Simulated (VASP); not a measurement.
Calculation: PBEsol GGA, VASP's PBE PAW potentials (set 64) (plane waves; VASP).

A VASP calculation is set up with these files.

### INCAR
```
! general
SYSTEM   =  Mg3Sb2
PREC     =  Accurate
ENCUT    =  400   ! plane-wave cut-off (eV)
LREAL    =  .FALSE.
LASPH    =  .TRUE.   ! aspherical one-centre terms

! electronic loop
EDIFF    =  1E-6
NELM     =  100
ALGO     =  Normal   ! blocked Davidson
LMAXMIX  =  4   ! l cut-off of mixed one-centre charges

! smearing
ISMEAR   =  0   ! Gaussian
SIGMA    =  0.05   ! width (eV)

! functional
GGA      =  PS   ! PBEsol

! ions
IBRION   =  2   ! conjugate gradients
NSW      =  60
ISIF     =  3   ! ions, shape and volume
EDIFFG   =  -0.02   ! ionic stop

! output
LWAVE    =  .FALSE.
LCHARG   =  .FALSE.
```

### KPOINTS
```
Automatic mesh
0
Gamma
5 5 3
0 0 0
```

File POSCAR:
```
Mg3Sb2
1.0
  2.2774334731  -3.9446306444   0.0000000000
  2.2774334731   3.9446306444   0.0000000000
  0.0000000000   0.0000000000   7.1882179089
Mg Sb
3 2
Cart
  0.0000000000   0.0000000000   0.0000000000
  2.2774334731   1.3148795112   4.5499885412
  2.2774334731  -1.3148795112   2.6382293677
  2.2774334731   1.3148795112   1.6087663433
  2.2774334731  -1.3148795112   5.5794515656
```

POTCAR, in this order: Mg Sb (PBE.64 set). Program: vasp_std.

The resulting files:

File OSZICAR:
```
       N       E                     dE             d eps       ncg     rms          rms(c)
DAV:   1     0.403369054400E+02    0.40337E+02   -0.45498E+03   288   0.815E+02
DAV:   2    -0.134737718441E+02   -0.53811E+02   -0.48993E+02   364   0.124E+02
DAV:   3    -0.166985087908E+02   -0.32247E+01   -0.31702E+01   364   0.334E+01
DAV:   4    -0.167508709598E+02   -0.52362E-01   -0.52307E-01   344   0.490E+00
DAV:   5    -0.167517986811E+02   -0.92772E-03   -0.92767E-03   360   0.751E-01    0.433E+00
DAV:   6    -0.162274946764E+02    0.52430E+00   -0.70157E-01   312   0.382E+00    0.266E+00
DAV:   7    -0.161073056988E+02    0.12019E+00   -0.47269E-01   352   0.321E+00    0.103E+00
DAV:   8    -0.161034192694E+02    0.38864E-02   -0.23441E-02   316   0.939E-01    0.583E-02
DAV:   9    -0.161033056993E+02    0.11357E-03   -0.10065E-03   344   0.216E-01    0.262E-02
DAV:  10    -0.161033159095E+02   -0.10210E-04   -0.68437E-05   332   0.553E-02    0.136E-02
DAV:  11    -0.161033212923E+02   -0.53828E-05   -0.10898E-05   336   0.212E-02    0.105E-02
DAV:  12    -0.161033205813E+02    0.71098E-06   -0.13084E-06   228   0.736E-03
   1 F= -.16103321E+02 E0= -.16102905E+02  d E =-.161033E+02
       N       E                     dE             d eps       ncg     rms          rms(c)
DAV:   1    -0.161036171084E+02   -0.29582E-03   -0.39620E-03   336   0.344E-01    0.324E-02
DAV:   2    -0.161035593513E+02    0.57757E-04   -0.17931E-04   336   0.883E-02    0.183E-02
DAV:   3    -0.161035317239E+02    0.27627E-04   -0.61539E-05   348   0.410E-02    0.358E-03
DAV:   4    -0.161035312171E+02    0.50684E-06   -0.56414E-06   316   0.145E-02
   2 F= -.16103531E+02 E0= -.16103065E+02  d E =-.210636E-03
```

**OUTCAR**
```
------------------------ aborting loop because EDIFF is reached ----------------------------------------
  FORCE on cell =-STRESS in cart. coord.  units (eV):
  Direction    XX          YY          ZZ          XY          YZ          ZX
  --------------------------------------------------------------------------------------
  Total        0.0299793      0.0299793     -0.0682936      0.0000000     -0.0000000      0.0000000
  in kB        0.3718634      0.3718634     -0.8471130      0.0000000     -0.0000000      0.0000000
  external PRESSURE =      -0.0344621 kB  Pullay stress =       0.0000000 kB
  volume of cell :      129.17
      direct lattice vectors                 reciprocal lattice vectors
     2.279015533 -3.947370852 -0.000000000     0.219392976 -0.126666589  0.000000000
     2.279015533  3.947370852  0.000000000     0.219392976  0.126666589 -0.000000000
     0.000000000  0.000000000  7.178997569     0.000000000 -0.000000000  0.139295214
 POSITION                                       TOTAL-FORCE (eV/Angst)
 -----------------------------------------------------------------------------------
      0.00000      0.00000      7.17900        -0.000000      0.000000      0.000000
      2.27902      1.31579      4.54378        -0.000000      0.000000      0.000753
      2.27902     -1.31579      2.63522        -0.000000     -0.000000     -0.000753
      2.27902      1.31579      1.60729         0.000000      0.000000      0.004655
      2.27902     -1.31579      5.57171         0.000000     -0.000000     -0.004655
 -----------------------------------------------------------------------------------
    total drift:                               -0.000000     -0.000000      0.000000
  FREE ENERGIE OF THE ION-ELECTRON SYSTEM (eV)
  ---------------------------------------------------
  free  energy   TOTEN  =       -16.1035312171 eV

  energy  without entropy=      -16.1025984479  energy(sigma->0) =      -16.10306483

 reached required accuracy - stopping structural energy minimisation
```
(Selected blocks of OUTCAR.)

File CONTCAR:
```
Mg3Sb2
   1.00000000000000
     2.2790155326009467   -3.9473708521657858   -0.0000000000000000
     2.2790155326009467    3.9473708521657858    0.0000000000000000
     0.0000000000000000    0.0000000000000000    7.1789975693319938
  Mg              Sb
     3     2
Direct
     0.0000000000000000    0.0000000000000000    1.0000000000000000
     0.3333330000000032    0.6666669999999968    0.6329262259305137
     0.6666669999999968    0.3333330000000032    0.3670737740694863
     0.3333330000000032    0.6666669999999968    0.2238881102925147
     0.6666669999999968    0.3333330000000032    0.7761118897074853
```

The compound is Mg3Sb2 in the a-la2o3 structure. This run relaxes it. Symmetry was kept, so distortions that lower it aren't found. The start is the result of an earlier pass.
